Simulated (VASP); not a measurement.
Given:

```
HoRh
1.0
    3.38650     0.00000     0.00000
    0.00000     3.38650     0.00000
    0.00000     0.00000     3.38650
Ho Rh
1 1
Direct
  0.00000   0.00000   0.00000
  0.50000   0.50000   0.50000
```

Level of theory: PBEsol GGA, VASP's PBE PAW potentials (set 64) (plane waves; VASP). Settings: 300 eV cut-off, 10×10×10 Γ-centred mesh, Fermi-Dirac smearing of 0.050 eV, potentials Ho Rh_pv.

At this cut-off the stress carries a Pulay error, which pulls relaxed volumes low. The run has a spin-polarised start in ferromagnetic order, with Ho's 4f electrons in the valence, no Hubbard U and no spin–orbit coupling. Moments are thus spin only and leave out Ho's large orbital moment, and a semilocal functional describes such an open 4f shell poorly.

Q: What does the run give for the cell moment, energy per atom (σ→0), pressure, band gap (on the k-mesh) with the smallest direct gap where there is one?

A: 
- band gap (on the k-mesh) = none (metal, semimetal or under 0.01 eV)
- cell moment = 3.69 μB
- energy per atom (σ→0) = -8.072 eV/atom
- pressure = -3.53 GPa

Q: Give the moment on each site (PAW-sphere projection).

A: 
| site | moment (μB) |
|---|---|
| Ho1 | 3.61 |
| Rh2 | 0.04 |

The structure comes from a computed database's HoRh entry (Pm-3m); how it stands against other phases isn't given here. The cell was not relaxed at this level.
